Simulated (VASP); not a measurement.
# A slab model of Ti2CS2 MXene bilayer, AB, part 3 of 4

How does Ti2CS2 MXene bilayer, AB behave as a surface?

VASP 6.6.1; PBE with D3(BJ), no spin polarisation; plane waves and PAW (S, Ti, C).

So far. Step 2 (Relaxing the slab): The run ended after 12 ionic steps, 0.651 eV below its first step, once forces and stress met EDIFFG = -0.02. Step 3 (Vacuum level and density of states): The vacuum level lies 6.08 eV above the Fermi level at the upper face; both faces agree, as the slab has next to no dipole.

## Step 4: The slab in a field, field -0.1

A field across the slab, with the atoms held, gives the electronic response: the dipole changes linearly with the field, and the energy has a linear term from the slab's own dipole and a quadratic one from its polarisability.

Contents of INCAR:

```
SYSTEM = Ti2CS2
PREC = Normal
ENCUT = 520
EDIFF = 1E-06
NELM = 120
ISMEAR = -1
SIGMA = 0.05
LREAL = .FALSE.
ALGO = Fast
GGA = PE
IVDW = 12
NBANDS = 34
LASPH = .TRUE.
LORBIT = 11
LWAVE = .FALSE.
LCHARG = .FALSE.
KPAR = 4
IDIPOL = 3
LDIPOL = .TRUE.
DIPOL = 0.5 0.5 0.5
EFIELD = -0.1
LVHAR = .TRUE.
```

Contents of POSCAR:

```
Ti2CS2
1.0
    3.1570669906      0.0000000000      0.0000000000
   -1.5785334953      2.7341002152      0.0000000000
    0.0000000000      0.0000000000     32.8169840333
S Ti C
4 4 2
Direct
    0.3333333333      0.6666666667      0.2799699662
    0.6666666667      0.3333333333      0.4482232350
    0.6666666667      0.3333333333      0.5517767650
    0.0000000000      0.0000000000      0.7200300338
    0.6666666667      0.3333333333      0.3273459596
    0.3333333333      0.6666666667      0.4010649767
    0.0000000000      0.0000000000      0.5989350233
    0.6666666667      0.3333333333      0.6726540404
    0.0000000000      0.0000000000      0.3641160891
    0.3333333333      0.6666666667      0.6358839109
```

Contents of KPOINTS:

```
Automatic mesh
0
Gamma
12 12 1
0 0 0
```

The projector-augmented-wave data sets are S, Ti and C (PBE family, release 64).

Run with:

```sh
$ mpirun -np 4 vasp_std
```

The log of the run:

```text
[... set-up lines as in an earlier step ...]
 entering main loop
       N       E                     dE             d eps       ncg     rms          rms(c)
DAV:   1     0.451250124254E+03    0.45125E+03   -0.17225E+04  1292   0.117E+03
DAV:   2     0.108367749080E+02   -0.44041E+03   -0.41729E+03  1456   0.262E+02
DAV:   3    -0.893379371633E+02   -0.10017E+03   -0.95962E+02  2060   0.125E+02
DAV:   4    -0.937085921027E+02   -0.43707E+01   -0.43191E+01  1646   0.309E+01
DAV:   5    -0.938494423478E+02   -0.14085E+00   -0.14048E+00  1784   0.580E+00    0.435E+01
RMM:   6    -0.951653176959E+02   -0.13159E+01   -0.12919E+02  1626   0.538E+01    0.237E+01
RMM:   7    -0.611558575959E+03   -0.51639E+03   -0.21540E+02  2423   0.107E+02    0.472E+01
RMM:   8    -0.168556562106E+03    0.44300E+03   -0.62806E+01  1633   0.451E+01    0.397E+01
RMM:   9    -0.116705453198E+03    0.51851E+02   -0.25847E+01  1712   0.179E+01    0.288E+01
RMM:  10    -0.859710363660E+02    0.30734E+02   -0.21563E+01  1721   0.167E+01    0.203E+01
RMM:  11    -0.798210152894E+02    0.61500E+01   -0.50136E+00  1468   0.127E+01    0.119E+01
RMM:  12    -0.786918913833E+02    0.11291E+01   -0.15764E+01  1826   0.146E+01    0.671E+00
RMM:  13    -0.781990271810E+02    0.49286E+00   -0.12259E+00  1681   0.458E+00    0.629E+00
RMM:  14    -0.773056173622E+02    0.89341E+00   -0.33774E-01  1714   0.256E+00    0.526E+00
RMM:  15    -0.772807734650E+02    0.24844E-01   -0.85177E-02  1814   0.107E+00    0.545E+00
RMM:  16    -0.762124096546E+02    0.10684E+01   -0.84260E-01  2141   0.304E+00    0.368E+00
RMM:  17    -0.763662740124E+02   -0.15386E+00   -0.42186E-01  2042   0.286E+00    0.292E+00
RMM:  18    -0.760775861357E+02    0.28869E+00   -0.25899E-01  1885   0.204E+00    0.222E+00
RMM:  19    -0.760487680218E+02    0.28818E-01   -0.43135E-02  1622   0.995E-01    0.184E+00
RMM:  20    -0.760136025686E+02    0.35165E-01   -0.66286E-02  1760   0.974E-01    0.120E+00
RMM:  21    -0.760125793692E+02    0.10232E-02   -0.41705E-02  1701   0.753E-01    0.859E-01
RMM:  22    -0.760123583400E+02    0.22103E-03   -0.13418E-02  1649   0.469E-01    0.522E-01
RMM:  23    -0.760095065569E+02    0.28518E-02   -0.29341E-03  1551   0.358E-01    0.466E-01
RMM:  24    -0.760092937028E+02    0.21285E-03   -0.32096E-03  1633   0.203E-01    0.332E-01
RMM:  25    -0.760092766672E+02    0.17036E-04   -0.73495E-04  1672   0.123E-01    0.224E-01
RMM:  26    -0.760096201487E+02   -0.34348E-03   -0.73646E-04  1655   0.100E-01    0.131E-01
RMM:  27    -0.760098176597E+02   -0.19751E-03   -0.25473E-04  1693   0.638E-02    0.127E-01
RMM:  28    -0.760095935165E+02    0.22414E-03   -0.10047E-04  1617   0.461E-02    0.142E-01
RMM:  29    -0.760097371350E+02   -0.14362E-03   -0.70721E-05  1625   0.377E-02    0.145E-01
RMM:  30    -0.760095242699E+02    0.21287E-03   -0.20340E-04  1902   0.594E-02    0.131E-01
RMM:  31    -0.760094815898E+02    0.42680E-04   -0.23281E-05  1799   0.187E-02    0.119E-01
RMM:  32    -0.760094433334E+02    0.38256E-04   -0.71583E-06  1476   0.149E-02    0.108E-01
RMM:  33    -0.760093868218E+02    0.56512E-04   -0.12767E-04  2181   0.477E-02    0.441E-02
RMM:  34    -0.760093971325E+02   -0.10311E-04   -0.11656E-05  1651   0.149E-02    0.411E-02
RMM:  35    -0.760094054426E+02   -0.83101E-05   -0.19167E-05  1774   0.179E-02    0.242E-02
RMM:  36    -0.760094444862E+02   -0.39044E-04   -0.89849E-06  1566   0.148E-02    0.164E-02
RMM:  37    -0.760094370890E+02    0.73972E-05   -0.37742E-06  1334   0.848E-03    0.122E-02
RMM:  38    -0.760094381484E+02   -0.10594E-05   -0.15048E-06  1028   0.510E-03    0.125E-02
RMM:  39    -0.760094361942E+02    0.19542E-05   -0.17288E-06  1065   0.649E-03    0.104E-02
RMM:  40    -0.760094340717E+02    0.21226E-05   -0.70586E-07  1000   0.340E-03    0.649E-03
RMM:  41    -0.760094360141E+02   -0.19424E-05   -0.64680E-07   991   0.398E-03    0.646E-03
RMM:  42    -0.760094358408E+02    0.17327E-06   -0.58657E-07   978   0.461E-03
   1 F= -.79773691E+02 E0= -.79766640E+02  d E =-.141030E-01
```

The job ended after 1.7 min (4 MPI ranks of AMD EPYC 7R43, shared host; peak memory 1.4 GiB; 6.9 min of CPU time).

From OUTCAR (step 4):

```text
 Found     19 irreducible k-points:

   NELECT =      48.0000    total number of electrons

 dipolmoment           0.000000      0.000000     -0.078138 electrons x Angstroem

 E-fermi :  -0.6795

 k-point     1 :       0.0000    0.0000    0.0000
  band No.  band energies     occupation
    ...
     16      -1.4024      2.00000
     17      -1.4024      2.00000
     18      -1.3850      2.00000
     19      -1.3850      2.00000
     20      -1.1475      1.99983
     21       0.1607      0.00000
     22       0.1607      0.00000
     23       0.1692      0.00000
     24       0.1692      0.00000
     25       0.2227      0.00000
    ...

 k-point     2 :       0.0833    0.0000    0.0000
  band No.  band energies     occupation
    ...
     16      -1.9805      2.00000
     17      -1.4203      2.00000
     18      -1.4012      2.00000
     19      -1.3196      1.99999
     20      -0.9342      1.98781
     21      -0.5621      0.17437
     22      -0.5270      0.09035
     23      -0.2846      0.00074
     24      -0.2685      0.00054
     25       0.1386      0.00000
    ...

 Edisp (eV)   -3.76426

  Total      -0.02933    -0.02933    -0.41600     0.00000     0.00000     0.00000
  in kB      -0.16589    -0.16589    -2.35291     0.00000     0.00000     0.00000
  external pressure =       -0.89 kB  Pullay stress =        0.00 kB

 POSITION                                       TOTAL-FORCE (eV/Angst)
 -----------------------------------------------------------------------------------
     -0.00000      1.82273      9.18777        -0.000000      0.000000     -0.006366
      1.57853      0.91137     14.70933        -0.000000      0.000000      0.009752
      1.57853      0.91137     18.10765         0.000000     -0.000000     -0.014083
      0.00000      0.00000     23.62921         0.000000     -0.000000      0.002238
      1.57853      0.91137     10.74251         0.000000     -0.000000      0.023676
     -0.00000      1.82273     13.16174         0.000000     -0.000000      0.009285
      0.00000      0.00000     19.65524         0.000000     -0.000000     -0.004762
      1.57853      0.91137     22.07448         0.000000     -0.000000     -0.008824
      0.00000      0.00000     11.94919        -0.000000     -0.000000      0.012578
     -0.00000      1.82273     20.86779        -0.000000     -0.000000     -0.023493
 -----------------------------------------------------------------------------------
    total drift:                               -0.000000      0.000000      0.001680

  FREE ENERGIE OF THE ION-ELECTRON SYSTEM (eV)
  ---------------------------------------------------
  free  energy   TOTEN  =       -79.7736912411 eV

  energy  without entropy=      -79.7595882396  energy(sigma->0) =      -79.76663974

 vacuum level on the upper side and lower side of the slab         6.194         4.619

 total charge
# of ion       s       p       d       tot
------------------------------------------
    1        1.369   2.347   0.000   3.716
    2        1.370   2.349   0.000   3.719
    3        1.370   2.349   0.000   3.720
    4        1.370   2.345   0.000   3.715
    5        0.485   0.870   2.653   4.007
    6        0.485   0.870   2.655   4.010
    7        0.485   0.870   2.655   4.010
    8        0.485   0.870   2.653   4.008
    9        0.896   1.477   0.000   2.373
   10        0.896   1.477   0.000   2.373
--------------------------------------------------
tot          9.210  15.826  10.617  35.653

[... 9 parts as in an earlier step ...]

[... 5 further parts left out ...]
```

Numbers from this step:

| Property | Result |
| --- | --- |
| electronic cycles | 42 |
| free energy (TOTEN) | -79.7737 eV |
| energy at zero smearing | -79.7666 eV |
| Fermi energy | -0.6795 eV |
| dipole moment | 0, 0, -0.07814 e·Å |

The planar average of the electrostatic potential oscillates, so the rows of the table below give means over windows of 2 Å about each position, cut where the curve ends. Its maxima inside the range that stand out by 2 % of the span (Å: eV): 6.8: 5.92, 10.1: -2.89, 11.3: -3.57, 12.6: -3.52, 13.8: -2.99, 16.4: 5.52, 19.0: -2.99, 20.2: -3.52, 21.5: -3.56, 22.7: -2.87, 32.5: 6.87. Its minima: 0.3: 5.30, 9.2: -13.9, 10.8: -4.15, 11.7: -6.54, 13.2: -4.16, 14.7: -14.0, 18.1: -14.0, 19.7: -4.16, 21.1: -6.54, 22.0: -4.14, 23.6: -13.9.

Zero at the Fermi level. The planar average of the electrostatic potential by height; means over each step:

height (Å), planar average of the electrostatic potential (eV) and a bar from the least value:
```
        0        5.4 ###########################
        2        5.5 ###########################
        4        5.7 ############################
        6        5.9 ############################
        8        2.0 ####################
       10       -6.7 #
       12       -4.9 #####
       14       -7.2 
       16        2.6 #####################
       18       -6.1 ##
       20       -4.5 ######
       22       -4.1 #######
       24       -4.9 #####
       26        6.1 #############################
       28        6.4 #############################
       30        6.6 ##############################
       32        6.8 ##############################
```

VASP counts the dipole in electrons times Å, so a positive number points the physical dipole along −c. A positive EFIELD is likewise a physical field along −c.

Energy at zero smearing: -79.76664 eV.

## Step 5: The slab in a field, field 0.1

INCAR, as its differences from that of step 4:

```diff
@@ -20,3 +20,3 @@
 DIPOL = 0.5 0.5 0.5
-EFIELD = -0.1
+EFIELD = 0.1
 LVHAR = .TRUE.
```

POSCAR is that of step 4.

KPOINTS is that of step 4.

Run with:

```sh
$ mpirun -np 4 vasp_std
```

The log of the run:

```text
[... set-up lines as in an earlier step ...]
 entering main loop
       N       E                     dE             d eps       ncg     rms          rms(c)
DAV:   1     0.451290113596E+03    0.45129E+03   -0.17225E+04  1292   0.117E+03
DAV:   2     0.104839924266E+02   -0.44081E+03   -0.41685E+03  1462   0.262E+02
DAV:   3    -0.895206063255E+02   -0.10000E+03   -0.95847E+02  2070   0.125E+02
DAV:   4    -0.937161445363E+02   -0.41955E+01   -0.41408E+01  1624   0.305E+01
DAV:   5    -0.938490687354E+02   -0.13292E+00   -0.13255E+00  1750   0.567E+00    0.435E+01
RMM:   6    -0.950627356061E+02   -0.12137E+01   -0.13125E+02  1650   0.538E+01    0.230E+01
RMM:   7    -0.611643877888E+03   -0.51658E+03   -0.21033E+02  2419   0.115E+02    0.474E+01
RMM:   8    -0.170117608226E+03    0.44153E+03   -0.64428E+01  1652   0.450E+01    0.396E+01
RMM:   9    -0.115973581059E+03    0.54144E+02   -0.27146E+01  1697   0.183E+01    0.294E+01
RMM:  10    -0.857649461908E+02    0.30209E+02   -0.21242E+01  1721   0.166E+01    0.201E+01
RMM:  11    -0.796535098420E+02    0.61114E+01   -0.50229E+00  1481   0.124E+01    0.120E+01
RMM:  12    -0.778194745680E+02    0.18340E+01   -0.14619E+01  1794   0.139E+01    0.589E+00
RMM:  13    -0.775734742618E+02    0.24600E+00   -0.14413E+00  1676   0.477E+00    0.554E+00
RMM:  14    -0.767348370220E+02    0.83864E+00   -0.37744E-01  1685   0.277E+00    0.425E+00
RMM:  15    -0.767893317167E+02   -0.54495E-01   -0.89447E-02  1797   0.117E+00    0.446E+00
RMM:  16    -0.766573488257E+02    0.13198E+00   -0.27751E-02  1738   0.714E-01    0.448E+00
RMM:  17    -0.777355295894E+02   -0.10782E+01   -0.19741E+00  2478   0.490E+00    0.630E+00
RMM:  18    -0.765195807803E+02    0.12159E+01   -0.46406E-01  2271   0.223E+00    0.580E+00
RMM:  19    -0.763200447034E+02    0.19954E+00   -0.97426E-02  1886   0.136E+00    0.492E+00
RMM:  20    -0.762490775288E+02    0.70967E-01   -0.28306E-02  1756   0.644E-01    0.447E+00
RMM:  21    -0.762110798526E+02    0.37998E-01   -0.18892E-02  1717   0.484E-01    0.394E+00
RMM:  22    -0.760312683094E+02    0.17981E+00   -0.49706E-01  2423   0.255E+00    0.934E-01
RMM:  23    -0.760116631796E+02    0.19605E-01   -0.10140E-01  2127   0.130E+00    0.289E-01
RMM:  24    -0.760110319595E+02    0.63122E-03   -0.21615E-03  1657   0.239E-01    0.273E-01
RMM:  25    -0.760093718798E+02    0.16601E-02   -0.28424E-03  1685   0.232E-01    0.184E-01
RMM:  26    -0.760112492889E+02   -0.18774E-02   -0.25630E-03  1689   0.173E-01    0.255E-01
RMM:  27    -0.760114879987E+02   -0.23871E-03   -0.88154E-04  1716   0.121E-01    0.293E-01
RMM:  28    -0.760104064974E+02    0.10815E-02   -0.45743E-04  1609   0.113E-01    0.254E-01
RMM:  29    -0.760091394293E+02    0.12671E-02   -0.12784E-03  1858   0.135E-01    0.531E-02
RMM:  30    -0.760092005091E+02   -0.61080E-04   -0.51613E-04  1722   0.901E-02    0.486E-02
RMM:  31    -0.760092297691E+02   -0.29260E-04   -0.96812E-05  1591   0.552E-02    0.385E-02
RMM:  32    -0.760092659081E+02   -0.36139E-04   -0.20407E-04  1701   0.498E-02    0.523E-02
RMM:  33    -0.760092947502E+02   -0.28842E-04   -0.37252E-05  1645   0.284E-02    0.364E-02
RMM:  34    -0.760093817994E+02   -0.87049E-04   -0.16893E-04  1957   0.449E-02    0.579E-02
RMM:  35    -0.760093707782E+02    0.11021E-04   -0.41860E-05  1623   0.351E-02    0.171E-02
RMM:  36    -0.760094052507E+02   -0.34472E-04   -0.20575E-05  1580   0.146E-02    0.160E-02
RMM:  37    -0.760094068553E+02   -0.16046E-05   -0.11099E-05  1497   0.163E-02    0.975E-03
RMM:  38    -0.760094096709E+02   -0.28156E-05   -0.24056E-06  1186   0.834E-03    0.109E-02
RMM:  39    -0.760094276877E+02   -0.18017E-04   -0.64971E-06  1462   0.116E-02    0.651E-03
RMM:  40    -0.760094311993E+02   -0.35116E-05   -0.97734E-07  1073   0.510E-03    0.260E-03
RMM:  41    -0.760094330062E+02   -0.18070E-05   -0.83322E-07  1046   0.359E-03    0.182E-03
RMM:  42    -0.760094345500E+02   -0.15437E-05   -0.65745E-07  1001   0.320E-03    0.445E-03
RMM:  43    -0.760094347790E+02   -0.22904E-06   -0.19747E-07   924   0.265E-03
   1 F= -.79773690E+02 E0= -.79766637E+02  d E =-.141065E-01
```

It took 2 min on 4 MPI ranks; peak memory 1.3 GiB; 7.8 min of CPU time.

(Continued in part 4 of 4.)

[Lines on the potential files, build, host, timing and source positions are cut from VASP's logs without a mark.]

[Logs are printed without paths, hosts, clocks, repeated set-up lines and the standing remarks that a program may print on its own settings, such as how far it seeks lower states.]

[Hosts, paths, dates, database ids (printed as entryN), source tags and the programs' standing remarks are cut or masked in the printed files.]

[In band tables of VASP the shares of atoms and orbitals are scaled to a sum of 1 inside the atoms' spheres.]

[Runs that stopped without an error message from VASP are left out.]
